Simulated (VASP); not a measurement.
# Mg3PN (Pm-3m) in VASP: a series of runs, part 2 of 2

VASP 6.6.1. Earlier steps stand in the parts before.

### 3 Single point, LDA (cell and atoms relaxed tightly for phonons)

Input file INCAR:

```
PREC = Accurate
ENCUT = 520
EDIFF = 1E-6
ISMEAR = 0
SIGMA = 0.01
LREAL = F
LASPH = T
NELM = 60
ALGO = Normal
ISIF = 2
LWAVE = F
LCHARG = F
GGA = CA
NBANDS = 16
```

Input file KPOINTS:

```
Automatic mesh
0
Gamma
  8 8 8
```

Input file POSCAR:

```
Mg3PN
1.0
    4.1060643427      0.0000000000      0.0000000000
    0.0000000000      4.1060643427      0.0000000000
    0.0000000000      0.0000000000      4.1060643427
P N Mg
1 1 3
Direct
    0.0000000000      0.0000000000      0.0000000000
    0.5000000000      0.5000000000      0.5000000000
    0.5000000000      0.5000000000      0.0000000000
    0.5000000000      0.0000000000      0.5000000000
    0.0000000000      0.5000000000      0.5000000000
```

Potentials or basis: VASP PAW LDA potentials, release 64 (P, N, Mg).

Run with:

```
> cat potpaw_LDA.64/P/POTCAR potpaw_LDA.64/N/POTCAR potpaw_LDA.64/Mg/POTCAR > POTCAR
> mpirun -np 1 vasp_std > vasp.out
```

OUTCAR:

```text
PREC = Accurate
   ENCUT = 520
   EDIFF = 1E-6
   ISMEAR = 0
   LREAL = F
   LASPH = T
   NELM = 60
   ISIF = 2
   GGA = CA

 ion  position               nearest neighbor table
   1  0.000  0.000  0.000-   3 2.90   4 2.90   5 2.90   4 2.90   5 2.90   3 2.90   5 2.90   5 2.90
                             3 2.90   4 2.90   4 2.90   3 2.90
   2  0.500  0.500  0.500-   3 2.05   4 2.05   5 2.05   3 2.05   4 2.05   5 2.05
   3  0.500  0.500  0.000-   2 2.05   2 2.05   4 2.90   5 2.90   1 2.90   4 2.90   5 2.90   1 2.90
                             4 2.90   4 2.90   1 2.90   5 2.90   5 2.90   1 2.90
   4  0.500  0.000  0.500-   2 2.05   2 2.05   3 2.90   5 2.90   1 2.90   3 2.90   1 2.90   3 2.90
                             5 2.90   3 2.90   1 2.90   5 2.90   1 2.90   5 2.90
   5  0.000  0.500  0.500-   2 2.05   2 2.05   3 2.90   4 2.90   1 2.90   3 2.90   1 2.90   4 2.90
                             1 2.90   1 2.90   3 2.90   4 2.90   3 2.90   4 2.90

  LATTYP: Found a simple cubic cell.
 ALAT       =     4.1060643427

  Lattice vectors:

 A1 = (   4.1060643427,   0.0000000000,   0.0000000000)
 A2 = (   0.0000000000,   4.1060643427,   0.0000000000)
 A3 = (   0.0000000000,   0.0000000000,   4.1060643427)

Analysis of symmetry for initial positions (statically):
=====================================================================
 Subroutine PRICEL returns:
 Original cell was already a primitive cell.

 Routine SETGRP: Setting up the symmetry group for a
 simple cubic supercell.

 Subroutine GETGRP returns: Found 48 space group operations
 (whereof 48 operations were pure point group operations)
 out of a pool of 48 trial point group operations.

The static configuration has the point symmetry O_h .

Analysis of symmetry for dynamics (positions and initial velocities):
=====================================================================
 Subroutine PRICEL returns:
 Original cell was already a primitive cell.

 Routine SETGRP: Setting up the symmetry group for a
 simple cubic supercell.

[... 131 lines left out ...]
  volume/ion in A,a.u.               =      13.85        93.43
  Fermi-wavevector in a.u.,A,eV,Ry     =   1.004668  1.898547 13.733136  1.009357
  Thomas-Fermi vector in A             =   2.137298
   LORBIT       =      0    0 simple, 1 ext, 2 COOP (PROOUT), +10 PAW based schemes
   GGA     = CA    functional components
   LHFCALC =     F    Hartree Fock is set to
   AEXX    =    0.0000 exact exchange contribution
   IVDW    =     0    specifies the selected vdW correction
   LEPSILON=     F    determine dielectric tensor
   LRPA    =     F    only Hartree local field effects (RPA)
 non-spin polarized calculation
 Gauss-broadening in eV      SIGMA  =   0.01
  energy-cutoff  :      520.00
  volume of cell :       69.23
 maximum number of plane-waves:      1888
 NGX is ok and might be reduce to    32
   NGX = 15   NGY = 15   NGZ = 15

 number of electron      15.9999997 magnetization

 Free energy of the ion-electron system (eV)
  ---------------------------------------------------
  ext. energy  EPLUGINS =         0.00000000
  ---------------------------------------------------
  free energy    TOTEN  =       -24.89961897 eV

  energy without entropy =      -24.89961897  energy(sigma->0) =      -24.89961897

 E-fermi :   4.8039     XC(G=0): -10.4317

 val. band max:        4.7270349133   @ k =   0.0000   0.0000   0.0000
 cond. band min:       6.3962036250   @ k =   0.0000   0.0000   0.0000
 fundamental gap:      1.6691687117
 Fermi energy:         4.8039494180

 k-point     1 :       0.0000    0.0000    0.0000
  band No.  band energies     occupation
      1      -9.1673      2.00000
      2      -4.8756      2.00000
      3       1.1109      2.00000
      4       1.1109      2.00000
      5       1.1109      2.00000
      6       4.7270      2.00000
[... 433 lines left out ...]
      3      -0.5119      2.00000
      4      -0.3767      2.00000
      5       1.6163      2.00000
      6       3.1219      2.00000
[... 8 lines left out ...]
     15      13.5798      0.00000
     16      14.1965      0.00000

 [... further k-points ...]
[... 5 lines left out ...]
  --------------------------------------------------------------------------------------
  -------------------------------------------------------------------------------------
  Total       -0.2619197     -0.2619197     -0.2619197      0.0000000     -0.0000000      0.0000000
  in kB       -6.0617982     -6.0617982     -6.0617982      0.0000000     -0.0000000      0.0000000
  external PRESSURE =      -6.0617982 kB  Pullay stress =       0.0000000 kB

 VOLUME and BASIS-vectors are now :
 -----------------------------------------------------------------------------
  energy-cutoff  :      520.00
  volume of cell :       69.23
      direct lattice vectors                 reciprocal lattice vectors
     4.106064343  0.000000000  0.000000000     0.243542214  0.000000000  0.000000000
     0.000000000  4.106064343  0.000000000     0.000000000  0.243542214  0.000000000
     0.000000000  0.000000000  4.106064343     0.000000000  0.000000000  0.243542214

 POSITION                                       TOTAL-FORCE (eV/Angst)
 -----------------------------------------------------------------------------------
      0.00000      0.00000      0.00000         0.000000      0.000000      0.000000
      2.05303      2.05303      2.05303         0.000000      0.000000      0.000000
      2.05303      2.05303      0.00000         0.000000      0.000000      0.000000
      2.05303      0.00000      2.05303         0.000000      0.000000      0.000000
      0.00000      2.05303      2.05303         0.000000      0.000000      0.000000
 -----------------------------------------------------------------------------------
    total drift:                                0.000000      0.000000     -0.000000

  FREE ENERGIE OF THE ION-ELECTRON SYSTEM (eV)
  ---------------------------------------------------
  free  energy   TOTEN  =       -24.8996189695 eV

  energy  without entropy=      -24.8996189695  energy(sigma->0) =      -24.89961897
```

OSZICAR:

```text
N       E                     dE             d eps       ncg     rms          rms(c)
DAV:   1     0.357010961154E+02    0.35701E+02   -0.60657E+03  1120   0.807E+02
DAV:   2    -0.248201696628E+02   -0.60521E+02   -0.53533E+02  1528   0.145E+02
DAV:   3    -0.291438029396E+02   -0.43236E+01   -0.43027E+01  1528   0.380E+01
DAV:   4    -0.291729179929E+02   -0.29115E-01   -0.29112E-01  1344   0.368E+00
DAV:   5    -0.291731463903E+02   -0.22840E-03   -0.22839E-03  1568   0.330E-01    0.105E+01
DAV:   6    -0.251721500336E+02    0.40010E+01   -0.14447E+01  1240   0.244E+01    0.451E+00
DAV:   7    -0.249855769885E+02    0.18657E+00   -0.50249E-01  1440   0.481E+00    0.268E+00
DAV:   8    -0.249099945687E+02    0.75582E-01   -0.29818E-01  1336   0.342E+00    0.728E-01
DAV:   9    -0.249004910214E+02    0.95035E-02   -0.32255E-02  1584   0.140E+00    0.321E-01
DAV:  10    -0.249000312387E+02    0.45978E-03   -0.96130E-03  1448   0.683E-01    0.144E-01
DAV:  11    -0.248996110951E+02    0.42014E-03   -0.13803E-03  1456   0.276E-01    0.549E-02
DAV:  12    -0.248996217145E+02   -0.10619E-04   -0.20092E-04  1312   0.979E-02    0.148E-02
DAV:  13    -0.248996211693E+02    0.54519E-06   -0.27668E-05  1472   0.339E-02    0.113E-02
DAV:  14    -0.248996191334E+02    0.20360E-05   -0.31793E-06  1288   0.124E-02    0.361E-03
DAV:  15    -0.248996189695E+02    0.16386E-06   -0.16768E-06  1016   0.832E-03
   1 F= -.24899619E+02 E0= -.24899619E+02  d E =-.671591E-30
```

It took 12 s on 1 thread of Intel Xeon 6975P-C (Granite Rapids), shared host; peak memory 0.17 GiB.

What came out:

* Free energy: -24.8996 eV
* Pressure: -0.6 GPa
* Band gap on the k mesh: 1.67 eV, direct

### 4 Relaxation of cell and atoms, LDA (cell and atoms relaxed tightly for phonons)

Input file INCAR:

```
PREC = Accurate
ENCUT = 600
EDIFF = 1E-6
ISMEAR = 0
SIGMA = 0.01
LREAL = False
LASPH = True
NELM = 80
ALGO = Normal
ISIF = 3
LWAVE = False
LCHARG = False
GGA = CA
IBRION = 2
NSW = 80
EDIFFG = -0.001
```

KPOINTS is that of step 3.

POSCAR is that of step 3.

Potentials or basis: VASP PAW LDA potentials, release 64 (P, N, Mg).

Run with:

```
> cat potpaw_LDA.64/P/POTCAR potpaw_LDA.64/N/POTCAR potpaw_LDA.64/Mg/POTCAR > POTCAR
> mpirun -np 1 vasp_std > vasp.out
```

OUTCAR:

```text
PREC = Accurate
   ENCUT = 600
   EDIFF = 1E-6
   ISMEAR = 0
   LREAL = False
   LASPH = True
   NELM = 80
   ISIF = 3
   GGA = CA
   IBRION = 2
   NSW = 80
   EDIFFG = -0.001

 ion  position               nearest neighbor table
   1  0.000  0.000  0.000-   3 2.90   4 2.90   5 2.90   4 2.90   5 2.90   3 2.90   5 2.90   5 2.90
                             3 2.90   4 2.90   4 2.90   3 2.90
   2  0.500  0.500  0.500-   3 2.05   4 2.05   5 2.05   3 2.05   4 2.05   5 2.05
   3  0.500  0.500  0.000-   2 2.05   2 2.05   4 2.90   5 2.90   1 2.90   4 2.90   5 2.90   1 2.90
                             4 2.90   4 2.90   1 2.90   5 2.90   5 2.90   1 2.90
   4  0.500  0.000  0.500-   2 2.05   2 2.05   3 2.90   5 2.90   1 2.90   3 2.90   1 2.90   3 2.90
                             5 2.90   3 2.90   1 2.90   5 2.90   1 2.90   5 2.90
   5  0.000  0.500  0.500-   2 2.05   2 2.05   3 2.90   4 2.90   1 2.90   3 2.90   1 2.90   4 2.90
                             1 2.90   1 2.90   3 2.90   4 2.90   3 2.90   4 2.90

  LATTYP: Found a simple cubic cell.
 ALAT       =     4.1060643427

  Lattice vectors:

 A1 = (   4.1060643427,   0.0000000000,   0.0000000000)
 A2 = (   0.0000000000,   4.1060643427,   0.0000000000)
 A3 = (   0.0000000000,   0.0000000000,   4.1060643427)

Analysis of symmetry for initial positions (statically):
=====================================================================
 Subroutine PRICEL returns:
 Original cell was already a primitive cell.

 Routine SETGRP: Setting up the symmetry group for a
 simple cubic supercell.

 Subroutine GETGRP returns: Found 48 space group operations
 (whereof 48 operations were pure point group operations)
 out of a pool of 48 trial point group operations.

The static configuration has the point symmetry O_h .

Analysis of symmetry for dynamics (positions and initial velocities):
=====================================================================
 Subroutine PRICEL returns:
 Original cell was already a primitive cell.

 Routine SETGRP: Setting up the symmetry group for a
 simple cubic supercell.

 Subroutine GETGRP returns: Found 48 space group operations
 (whereof 48 operations were pure point group operations)
 out of a pool of 48 trial point group operations.
[... 155 lines left out ...]
  ---------------------------------------------------
  free energy    TOTEN  =       -24.90064679 eV

  energy without entropy =      -24.90064679  energy(sigma->0) =      -24.90064679

------------------------ aborting loop because EDIFF is reached ----------------------------------------

  FORCE on cell =-STRESS in cart. coord.  units (eV):
  Direction    XX          YY          ZZ          XY          YZ          ZX
  --------------------------------------------------------------------------------------
  -------------------------------------------------------------------------------------
  Total       -0.2680496     -0.2680496     -0.2680496     -0.0000000      0.0000000     -0.0000000
  in kB       -6.2036662     -6.2036662     -6.2036662     -0.0000000      0.0000000     -0.0000000
  external PRESSURE =      -6.2036662 kB  Pullay stress =       0.0000000 kB
[... 65 lines left out ...]
--------------------------------------- Ionic step        3  -------------------------------------------

 number of electron      16.0000002 magnetization

 Free energy of the ion-electron system (eV)
  ---------------------------------------------------
  ext. energy  EPLUGINS =         0.00000000
  ---------------------------------------------------
  free energy    TOTEN  =       -24.90145195 eV

  energy without entropy =      -24.90145195  energy(sigma->0) =      -24.90145195

 E-fermi :   4.8264     XC(G=0): -10.4561

 val. band max:        4.7759815854   @ k =   0.0000   0.0000   0.0000
 cond. band min:       6.4419339069   @ k =   0.0000   0.0000   0.0000
 fundamental gap:      1.6659523215
 Fermi energy:         4.8263584802

 k-point     1 :       0.0000    0.0000    0.0000
  band No.  band energies     occupation
      1      -9.1458      2.00000
      2      -4.8458      2.00000
      3       1.1431      2.00000
      4       1.1431      2.00000
      5       1.1431      2.00000
      6       4.7760      2.00000
      7       4.7760      2.00000
      8       4.7760      2.00000
      9       6.4419      0.00000
     10       6.4419      0.00000
     11       6.9917      0.00000
     12      11.6174      0.00000
[... 331 lines left out ...]
 k-point    24 :       0.5000    0.3750    0.1250
  band No.  band energies     occupation
      1      -8.5750      2.00000
      2      -4.3890      2.00000
      3      -0.4875      2.00000
      4      -0.3502      2.00000
      5       1.6523      2.00000
      6       3.1590      2.00000
      7       3.4008      2.00000
      8       3.9760      2.00000
      9       7.2670      0.00000
     10       8.3199      0.00000
     11       9.1097      0.00000
     12       9.2942      0.00000

 [... further k-points ...]

------------------------ aborting loop because EDIFF is reached ----------------------------------------

  FORCE on cell =-STRESS in cart. coord.  units (eV):
  Direction    XX          YY          ZZ          XY          YZ          ZX
  --------------------------------------------------------------------------------------
  -------------------------------------------------------------------------------------
  Total        0.0028857      0.0028857      0.0028857     -0.0000000     -0.0000000     -0.0000000
  in kB        0.0671873      0.0671873      0.0671873     -0.0000000     -0.0000000     -0.0000000
  external PRESSURE =       0.0671873 kB  Pullay stress =       0.0000000 kB
[... 20 lines left out ...]
  FREE ENERGIE OF THE ION-ELECTRON SYSTEM (eV)
  ---------------------------------------------------
  free  energy   TOTEN  =       -24.9014519526 eV

  energy  without entropy=      -24.9014519526  energy(sigma->0) =      -24.90145195

 reached required accuracy - stopping structural energy minimisation
```

CONTCAR:

```text
Mg3PN
   1.00000000000000
     4.0978630302886225    0.0000000000000000   -0.0000000000000000
    -0.0000000000000000    4.0978630302886225    0.0000000000000000
     0.0000000000000000    0.0000000000000000    4.0978630302886225
  P               N               Mg
     1     1     3
Direct
     0.0000000000000000    0.0000000000000000    0.0000000000000000
     0.5000000000000000    0.5000000000000000    0.5000000000000000
     0.5000000000000000    0.5000000000000000    0.0000000000000000
     0.5000000000000000    0.0000000000000000    0.5000000000000000
     0.0000000000000000    0.5000000000000000    0.5000000000000000

  0.00000000E+00  0.00000000E+00  0.00000000E+00
  0.00000000E+00  0.00000000E+00  0.00000000E+00
  0.00000000E+00  0.00000000E+00  0.00000000E+00
  0.00000000E+00  0.00000000E+00  0.00000000E+00
  0.00000000E+00  0.00000000E+00  0.00000000E+00
```

Run time: 24 s. Hardware: 1 thread of Intel Xeon 6975P-C (Granite Rapids), shared host; peak memory 0.2 GiB.

Results:

```
Free energy                            : -24.9015 eV
Relaxed volume                         : 13.76 Å³/atom
Relaxed cell                           : a = 4.098 Å, b = 4.098 Å, c = 4.098 Å, α = 90.00°, β = 90.00°, γ = 90.00°
Space group after relaxing (to 0.05 Å) : Pm-3m (No. 221)
Energy gained by relaxing              : 0.2 meV/atom
Ionic steps                            : 3
Pressure after relaxing                : 0.0 GPa
Band gap on the k mesh                 : 1.67 eV, direct
```

The path:
```
step  energy change (eV)  largest force (eV/Å)  pressure (GPa)  volume (Å³)
   1              0.0000                0.0000           -0.62        69.23
   2             -0.0007                0.0000            0.18        68.69
   3             -0.0008                0.0000            0.01        68.81
```

Final structure:
```
CELL_PARAMETERS angstrom
4.09786 0.00000 0.00000
0.00000 4.09786 0.00000
0.00000 0.00000 4.09786
ATOMIC_POSITIONS crystal
P 0.00000 0.00000 0.00000
N 0.50000 0.50000 0.50000
Mg 0.50000 0.50000 0.00000
Mg 0.50000 0.00000 0.50000
Mg 0.00000 0.50000 0.50000
```

Levels at points of the mesh, in eV from the valence-band top:
```
           k point  band 5  band 6  band 7  band 8  band 9  band 10  band 11  band 12
(0.00, 0.00, 0.00)   -3.63    0.00    0.00    0.00    1.67     1.67     2.22     6.84
(0.50, 0.00, 0.00)   -3.01   -3.01   -1.04   -1.04    2.72     4.18     6.01     6.02
(0.50, 0.50, 0.00)   -2.81   -0.95   -0.95   -0.47    1.84     2.65     4.11     4.11
(0.50, 0.50, 0.50)   -4.16   -3.38   -3.38   -3.38    4.39     4.39     4.39     8.41
```

### 5 Summary

| task | cell | k mesh | cutoff (eV) | gap on the mesh (eV) | pressure (GPa) |
| --- | --- | --- | --- | --- | --- |
| single point | strain hydro of +0.005 | 6 × 6 × 6 | 520 | 1.67 | -2.1 |
| single point | cell and atoms relaxed tightly for phonons | 8 × 8 × 8 | 520 | 1.67 | -0.6 |
| relaxation of cell and atoms | relaxed from: cell and atoms relaxed tightly for phonons | 8 × 8 × 8 | 600 | 1.67 | 0.0 |

Alike in all rows: level LDA; potentials or basis VASP PAW LDA potentials, release 64 (P, N, Mg); no spin polarisation; smearing gaussian 0.01 eV.

Total energies depend on the potentials used, so only differences within one code and one set of settings carry meaning.
